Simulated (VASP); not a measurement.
These are PBE GGA with D4 dispersion, VASP's PBE PAW potentials (set 64) (plane waves; VASP) values and carry that method's errors.

The input files of a VASP run:

### KPOINTS
```
k-points along high-symmetry lines
15
Line-mode
Reciprocal
  0.000000   0.000000   0.000000 ! GAMMA
  0.500000   0.000000   0.500000 ! X

  0.500000   0.000000   0.500000 ! X
  0.625000   0.250000   0.625000 ! U

  0.375000   0.375000   0.750000 ! K
  0.000000   0.000000   0.000000 ! GAMMA

  0.000000   0.000000   0.000000 ! GAMMA
  0.500000   0.500000   0.500000 ! L

  0.500000   0.500000   0.500000 ! L
  0.500000   0.250000   0.750000 ! W

  0.500000   0.250000   0.750000 ! W
  0.500000   0.000000   0.500000 ! X
```

File POSCAR:
```
TiC
3.0452950
  0.0000000000   0.7071068814   0.7071068814
  0.7071068814   0.0000000000   0.7071068814
  0.7071068814   0.7071068814   0.0000000000
Ti C
1 1
Direct
  0.0000000000   0.0000000000   0.0000000000
  0.5000000000   0.5000000000   0.5000000000
```

INCAR:
```
# general
SYSTEM  = TiC
PREC    = Accurate
ENCUT   = 520   # plane-wave cut-off (eV)
LREAL   = .FALSE.   # projection in real space or not
LASPH   = .TRUE.
ICHARG  = 11   # fixed density

# electronic loop
EDIFF   = 1E-7
NELM    = 100
ALGO    = Normal   # blocked Davidson
LMAXMIX = 4

# smearing
ISMEAR  = 0   # Gaussian
SIGMA   = 0.05   # width (eV)

# functional
GGA     = PE
IVDW    = 13

# output
LWAVE   = .FALSE.
LCHARG  = .FALSE.
LORBIT  = 11
```

POTCAR, in this order: Ti_sv C (PBE.64 set). Program: vasp_std. Read from the step before: CHGCAR.

Output

OSZICAR:
```
       N       E                     dE             d eps       ncg     rms          rms(c)
DAV:   1     0.117749351954E+03    0.11775E+03   -0.87340E+03  2160   0.163E+03
DAV:   2    -0.756423996464E+01   -0.12531E+03   -0.12023E+03  2272   0.381E+02
DAV:   3    -0.155636234926E+02   -0.79994E+01   -0.75782E+01  3068   0.903E+01
DAV:   4    -0.158166855895E+02   -0.25306E+00   -0.24684E+00  2688   0.148E+01
DAV:   5    -0.158264821523E+02   -0.97966E-02   -0.97948E-02  3096   0.242E+00
DAV:   6    -0.158267000852E+02   -0.21793E-03   -0.21793E-03  2600   0.282E-01
DAV:   7    -0.158267032115E+02   -0.31263E-05   -0.31266E-05  3156   0.305E-02
DAV:   8    -0.158267032667E+02   -0.55244E-07   -0.54403E-07  2056   0.324E-03
   1 F= -.16390323E+02 E0= -.16389622E+02  d E =-.140163E-02
```

File OUTCAR:
```
 val. band max:        9.9219930627   @ k =   0.5000   0.0536   0.5536

 cond. band min:       9.9569028028   @ k =   0.0714   0.0000   0.0714



 k-point     1 :       0.0000    0.0000    0.0000
  band No.  band energies     occupation
      1     -46.9229      2.00000
      2     -22.9378      2.00000
      3     -22.9378      2.00000
      4     -22.9378      2.00000
      5      -2.8613      2.00000
      6      10.3158      0.00000
      7      10.3158      0.00000
      8      10.3158      0.00000
      9      11.3159      0.00000
     10      11.3159      0.00000
     11      11.3182      0.00000
     12      11.3658      0.00000

 k-point     2 :       0.0357    0.0000    0.0357
  band No.  band energies     occupation
      1     -46.9216      2.00000
      2     -22.9443      2.00000
      3     -22.9401      2.00000
      4     -22.9401      2.00000
      5      -2.8219      2.00000
      6      10.1954      0.00000
      7      10.1954      0.00000
      8      10.2775      0.00000
      9      10.4385      0.00000
     10      11.3775      0.00000
     11      11.4704      0.00000
     12      11.4704      0.00000

 k-point     3 :       0.0714    0.0000    0.0714
  band No.  band energies     occupation
      1     -46.9178      2.00000
      2     -22.9631      2.00000
      3     -22.9467      2.00000
      4     -22.9467      2.00000
      5      -2.7057      2.00000
      6       9.5479      2.00000
      7       9.9569      0.77112
      8       9.9569      0.77109
      9      10.1666      0.00000
     10      11.4124      0.00000
     11      11.8078      0.00000
     12      11.8078      0.00000

 k-point     4 :       0.1071    0.0000    0.1071
  band No.  band energies     occupation
      1     -46.9116      2.00000
      2     -22.9932      2.00000
      3     -22.9573      2.00000
      4     -22.9573      2.00000
      5      -2.5189      2.00000
      6       8.6953      2.00000
      7       9.7165      2.00000
...
```

The density is held fixed in this step, so its total energy and stress have no physical meaning. TiC is a metal here: bands cross the Fermi level, so the printed "val. band max" and "cond. band min" are only the levels nearest to it on either side, not the edges of a gap. The Fermi level and occupations come from the k-points of the path alone, not from a regular mesh.

The compound is TiC in the rock salt structure. It was relaxed first.
